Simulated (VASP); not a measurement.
Input for VASP

POSCAR:
```
Gd
1
    1.8150000000    -3.1436720000     0.0000000000
    1.8150000000     3.1436720000     0.0000000000
    0.0000000000     0.0000000000     5.7800000000
Gd
2
Direct
  0.3584383676   0.7076773348   0.2500000000
  0.6666670000   0.3333330000   0.7500000000
```

### KPOINTS
```
Automatic mesh
0
Gamma
9 9 5
0 0 0
```

**INCAR**
```
SYSTEM = Gd
PREC = Accurate
ENCUT = 400
EDIFF = 1E-3
NELM = 100
ALGO = Normal
LREAL = .FALSE.
LASPH = .TRUE.
ISMEAR = 1
SIGMA = 0.1
GGA = PE
LMAXMIX = 6
LWAVE = .FALSE.
LCHARG = .FALSE.
ISIF = 3
IBRION = 2
NSW = 40
EDIFFG = -0.001
```

POTCAR, in this order: Gd_3 (PBE.64 set). Program: vasp_std.

The run wrote:

### standard output
```
...
 opt :   1.3346  next Energy=    -9.169939 (dE= 0.978E-04)
 bond charge predicted
       N       E                     dE             d eps       ncg     rms          rms(c)
DAV:   1    -0.917023449631E+01    0.57053E-04   -0.41501E-03  3198   0.505E-01    0.724E-02
DAV:   2    -0.917009936470E+01    0.13513E-03   -0.28625E-04  2954   0.132E-01
  34 F= -.91700994E+01 E0= -.91716717E+01  d E =-.627099E-04
 curvature:  -0.12 expect dE=-0.560E-03 dE for cont linesearch -0.555E-03
 ZBRENT: interpolating
 opt :   1.1136  next Energy=    -9.170433 (dE=-0.397E-03)
 bond charge predicted
       N       E                     dE             d eps       ncg     rms          rms(c)
DAV:   1    -0.917040660524E+01   -0.17211E-03   -0.29790E-03  3198   0.433E-01    0.818E-02
DAV:   2    -0.917024637061E+01    0.16023E-03   -0.23782E-04  2723   0.123E-01
  35 F= -.91702464E+01 E0= -.91718274E+01  d E =-.209716E-03
 curvature:  -0.02 expect dE=-0.844E-04 dE for cont linesearch -0.834E-04
 ZBRENT: interpolating
 opt :   1.0281  next Energy=    -9.170375 (dE=-0.339E-03)
 bond charge predicted
       N       E                     dE             d eps       ncg     rms          rms(c)
DAV:   1    -0.917025945606E+01    0.14715E-03   -0.21116E-04  1671   0.125E-01    0.434E-02
DAV:   2    -0.917023141861E+01    0.28037E-04   -0.40062E-05  1599   0.519E-02
  36 F= -.91702314E+01 E0= -.91718170E+01  d E =-.194764E-03
 curvature:  -0.01 expect dE=-0.109E-04 dE for cont linesearch -0.107E-04
 ZBRENT: interpolating
 opt :   1.0026  next Energy=    -9.170243 (dE=-0.206E-03)
 bond charge predicted
       N       E                     dE             d eps       ncg     rms          rms(c)
DAV:   1    -0.917023275831E+01    0.26698E-04   -0.22604E-05  1599   0.383E-02    0.148E-02
DAV:   2    -0.917022991234E+01    0.28460E-05   -0.71213E-06  1599   0.194E-02
  37 F= -.91702299E+01 E0= -.91718171E+01  d E =-.193258E-03
 curvature:  -0.01 expect dE=-0.386E-05 dE for cont linesearch -0.374E-05
 ZBRENT: accuracy reached
 trial: gam= 0.00000 g(F)=  0.977E-06 g(S)=  0.301E-03 ort =-0.518E-03 (trialstep = 0.743E+00)
 search vector abs. value=  0.302E-03
 bond charge predicted
       N       E                     dE             d eps       ncg     rms          rms(c)
DAV:   1    -0.917108215713E+01   -0.84940E-03   -0.16014E-02  3198   0.993E-01    0.147E-01
DAV:   2    -0.917051775390E+01    0.56440E-03   -0.10718E-03  3258   0.262E-01
  38 F= -.91705178E+01 E0= -.91721163E+01  d E =-.287842E-03
 ZBRENT: can't locate minimum, use default step
 trial-energy change:   -0.000288  1 .order   -0.000646   -0.000225   -0.001067
 step:   2.9738(harm=  2.9738)  dis= 0.00033  next Energy=    -9.177865 (dE=-0.763E-02)
 bond charge predicted
       N       E                     dE             d eps       ncg     rms          rms(c)
DAV:   1    -0.917660065592E+01   -0.55185E-02   -0.12989E-01  3198   0.283E+00    0.451E-01
DAV:   2    -0.917135891633E+01    0.52417E-02   -0.91477E-03  3258   0.762E-01    0.209E-01
DAV:   3    -0.916927167541E+01    0.20872E-02   -0.58173E-03  3343   0.566E-01    0.100E-01
DAV:   4    -0.916927706205E+01   -0.53866E-05   -0.25782E-04  2978   0.129E-01
  39 F= -.91692771E+01 E0= -.91709034E+01  d E =0.952850E-03
 curvature:  -1.03 expect dE=-0.324E-02 dE for cont linesearch -0.322E-02
 ZBRENT: interpolating
 opt :   2.0718  next Energy=    -9.169716 (dE= 0.513E-03)
 bond charge predicted
       N       E                     dE             d eps       ncg     rms          rms(c)
DAV:   1    -0.917101017438E+01   -0.17385E-02   -0.22847E-02  3198   0.118E+00    0.171E-01
DAV:   2    -0.917021335769E+01    0.79682E-03   -0.15454E-03  3253   0.312E-01
  40 F= -.91702134E+01 E0= -.91718371E+01  d E =0.165546E-04
 curvature:  -0.14 expect dE=-0.246E-02 dE for cont linesearch -0.244E-02
 ZBRENT: interpolating
 opt :   1.2541  next Energy=    -9.170884 (dE=-0.654E-03)
```

OUTCAR:
```
------------------------ aborting loop because EDIFF is reached ----------------------------------------
  FORCE on cell =-STRESS in cart. coord.  units (eV):
  Direction    XX          YY          ZZ          XY          YZ          ZX
  --------------------------------------------------------------------------------------
  Total       -0.4922950     -0.4977321     -0.4877761      0.0069721      0.0000000      0.0000000
  in kB      -11.9323455    -12.0641310    -11.8228161      0.1689904      0.0000000      0.0000000
  external PRESSURE =     -11.9397642 kB  Pullay stress =       0.0000000 kB
  volume of cell :       66.10
      direct lattice vectors                 reciprocal lattice vectors
     1.822529542 -3.156865879  0.000000000     0.274378634 -0.158364927  0.000000000
     1.821843785  3.156475486  0.000000000     0.274412569  0.158424537  0.000000000
     0.000000000  0.000000000  5.745900080     0.000000000  0.000000000  0.174037137
 POSITION                                       TOTAL-FORCE (eV/Angst)
 -----------------------------------------------------------------------------------
      1.88186      1.07659      1.43648         0.001114      0.001389      0.000000
      1.88298     -1.02679      4.30943        -0.001114     -0.001389      0.000000
 -----------------------------------------------------------------------------------
    total drift:                                0.000001     -0.000002     -0.000000
  FREE ENERGIE OF THE ION-ELECTRON SYSTEM (eV)
  ---------------------------------------------------
  free  energy   TOTEN  =        -9.1702133577 eV

  energy  without entropy=       -9.1750845749  energy(sigma->0) =       -9.17183710
```
(Selected blocks of OUTCAR.)

**Question.** From input and log, find the fault in this run and mend it.

**Answer.** The cause: EDIFF is too loose for the force threshold. Convergence was not reached. Against the sound run, the energy per atom (σ→0) is nearly the same; the pressure drops by 1.19 GPa; the largest force increases by 0.002 eV/Å; the volume rises by 0.7 %. To mend it, set EDIFF = 1E-7.

The mended run (PBE GGA, plane waves, VASP's PBE PAW potentials (set 64)) converges, and its OSZICAR ends with
```
  19 F= -.91702920E+01 E0= -.91718920E+01  d E =-.500095E-06
```

The compound is Gd in the hcp structure. In the starting cell atoms are displaced from their ideal sites. The 4f electrons are frozen in the core of the lanthanide potential, so 4f levels, which can set the real gap, and their magnetism are missing.
